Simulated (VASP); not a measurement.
Method: r2SCAN meta-GGA, VASP's PBE PAW potentials (set 64) (plane waves; VASP).

The input files of a VASP run:

**INCAR**
```
# general
SYSTEM   =  CaCl2
PREC     =  Accurate
ENCUT    =  400   # plane-wave cut-off (eV)
LREAL    =  F   # projection in real space or not
LASPH    =  T
NBANDS   =  84

# electronic loop
EDIFF    =  1E-7
NELM     =  100   # most electronic steps
ALGO     =  Normal   # blocked Davidson
LMIXTAU  =  T

# smearing
ISMEAR   =  0   # Gaussian
SIGMA    =  0.01   # width (eV)

# functional
METAGGA  =  R2SCAN

# output
LWAVE    =  F
LCHARG   =  F
NEDOS    =  1001

# other
LOPTICS  =  T
LPEAD    =  T
CSHIFT   =  0.1
```

POSCAR:
```
CaCl2
6.4005980
  0.9999999603   0.0000000000   0.0000000000
  0.0000000000   0.9999999603   0.0000000000
  0.0000000000   0.0000000000   0.6530726944
Ca Cl
2 4
Cartesian
  0.4999999802   0.4999999802   0.3265363472
  0.0000000000   0.0000000000   0.0000000000
  0.6969134572   0.6969134572   0.0000000000
  0.3030865032   0.3030865032   0.0000000000
  0.8030864833   0.1969134770   0.3265363472
  0.1969134770   0.8030864833   0.3265363472
```

File KPOINTS:
```
kpoints
0
G
5 5 7
```

POTCAR, in this order: Ca_sv Cl (PBE.64 set). Program: vasp_std.

The resulting files:

**OSZICAR**
```
       N       E                     dE             d eps       ncg     rms          rms(c)
DAV:   1     0.348012373295E+03    0.34801E+03   -0.16215E+04  4040   0.433E+02
DAV:   2    -0.376418796958E+02   -0.38565E+03   -0.35984E+03  4632   0.156E+02
DAV:   3    -0.644372441355E+02   -0.26795E+02   -0.26224E+02  5776   0.401E+01
DAV:   4    -0.654370439610E+02   -0.99980E+00   -0.98795E+00  5784   0.563E+00
DAV:   5    -0.654447254359E+02   -0.76815E-02   -0.76808E-02  4848   0.496E-01    0.629E+00
DAV:   6    -0.587813017633E+02    0.66634E+01   -0.23661E+00  5780   0.514E+00    0.573E+00
DAV:   7    -0.521645529376E+02    0.66167E+01   -0.82937E-01  4344   0.292E+00    0.239E+00
DAV:   8    -0.534344387631E+02   -0.12699E+01   -0.53856E-01  4404   0.193E+00    0.705E-01
DAV:   9    -0.543478384191E+02   -0.91340E+00   -0.35246E-01  4132   0.187E+00    0.122E+00
DAV:  10    -0.544007564008E+02   -0.52918E-01   -0.13054E-02  5168   0.322E-01    0.110E+00
DAV:  11    -0.544137770063E+02   -0.13021E-01   -0.15675E-03  4488   0.139E-01    0.958E-01
DAV:  12    -0.545016472184E+02   -0.87870E-01   -0.90886E-02  4180   0.101E+00    0.425E-01
DAV:  13    -0.545147896816E+02   -0.13142E-01   -0.20477E-02  4116   0.504E-01    0.425E-01
DAV:  14    -0.545199763763E+02   -0.51867E-02   -0.77413E-04  4824   0.788E-02    0.307E-01
DAV:  15    -0.545351348696E+02   -0.15158E-01   -0.42734E-03  4176   0.227E-01    0.167E-01
DAV:  16    -0.545385359153E+02   -0.34010E-02   -0.67316E-04  4252   0.936E-02    0.145E-01
DAV:  17    -0.545380200035E+02    0.51591E-03   -0.24476E-04  4244   0.467E-02    0.786E-02
DAV:  18    -0.545380727679E+02   -0.52764E-04   -0.25780E-05  4904   0.172E-02    0.373E-02
DAV:  19    -0.545385269322E+02   -0.45416E-03   -0.91588E-05  4188   0.327E-02    0.300E-02
DAV:  20    -0.545385351465E+02   -0.82143E-05   -0.22749E-05  4364   0.160E-02    0.742E-03
DAV:  21    -0.545386196238E+02   -0.84477E-04   -0.36192E-05  4252   0.191E-02    0.291E-03
DAV:  22    -0.545386221994E+02   -0.25756E-05   -0.96079E-07  4876   0.324E-03    0.477E-03
DAV:  23    -0.545386222742E+02   -0.74817E-07   -0.10308E-07  4092   0.116E-03
   1 F= -.54538622E+02 E0= -.54538622E+02  d E =-.128328E-33
 imaginary and real dielectric function
```

File OUTCAR:
```
------------------------ aborting loop because EDIFF is reached ----------------------------------------
  FORCE on cell =-STRESS in cart. coord.  units (eV):
  Direction    XX          YY          ZZ          XY          YZ          ZX
  --------------------------------------------------------------------------------------
  Total        0.0235251      0.0235251     -0.0796433     -0.0000000      0.0000000      0.0000000
  in kB        0.2200990      0.2200990     -0.7451376     -0.0000000      0.0000000      0.0000000
  external PRESSURE =      -0.1016465 kB  Pullay stress =       0.0000000 kB
  volume of cell :      171.25
      direct lattice vectors                 reciprocal lattice vectors
     6.400597746  0.000000000  0.000000000     0.156235408  0.000000000  0.000000000
     0.000000000  6.400597746  0.000000000     0.000000000  0.156235408  0.000000000
     0.000000000  0.000000000  4.180055782     0.000000000  0.000000000  0.239231257
 POSITION                                       TOTAL-FORCE (eV/Angst)
 -----------------------------------------------------------------------------------
      3.20030      3.20030      2.09003         0.000000      0.000000     -0.000000
      0.00000      0.00000      0.00000         0.000000      0.000000     -0.000000
      4.46066      4.46066      0.00000         0.001613      0.001613     -0.000000
      1.93993      1.93993      0.00000        -0.001613     -0.001613      0.000000
      5.14023      1.26036      2.09003        -0.001613      0.001613     -0.000000
      1.26036      5.14023      2.09003         0.001613     -0.001613     -0.000000
 -----------------------------------------------------------------------------------
    total drift:                                0.000000      0.000000     -0.000000
  FREE ENERGIE OF THE ION-ELECTRON SYSTEM (eV)
  ---------------------------------------------------
  free  energy   TOTEN  =       -54.5386222742 eV

  energy  without entropy=      -54.5386222742  energy(sigma->0) =      -54.53862227

 plasma frequency squared (from intraband transitions) (eV^2)
  --------------------------------------------------------------------------------------
       0.000       0.000       0.000
       0.000       0.000       0.000
       0.000       0.000       0.000

 plasma frequency squared (from interband transitions, int dw w eps(2)(w)) (eV^2)
  --------------------------------------------------------------------------------------
     314.211       0.000      -0.000       0.000       0.000       0.000
      -0.000      -0.000     314.211       0.000       0.000       0.000
       0.000       0.000       0.000       0.000     314.419       0.000
```
(Selected blocks of OUTCAR.)

The structure comes from a computed database's CaCl2 entry (P4_2/mnm); how it stands against other phases isn't given here. It was relaxed first.
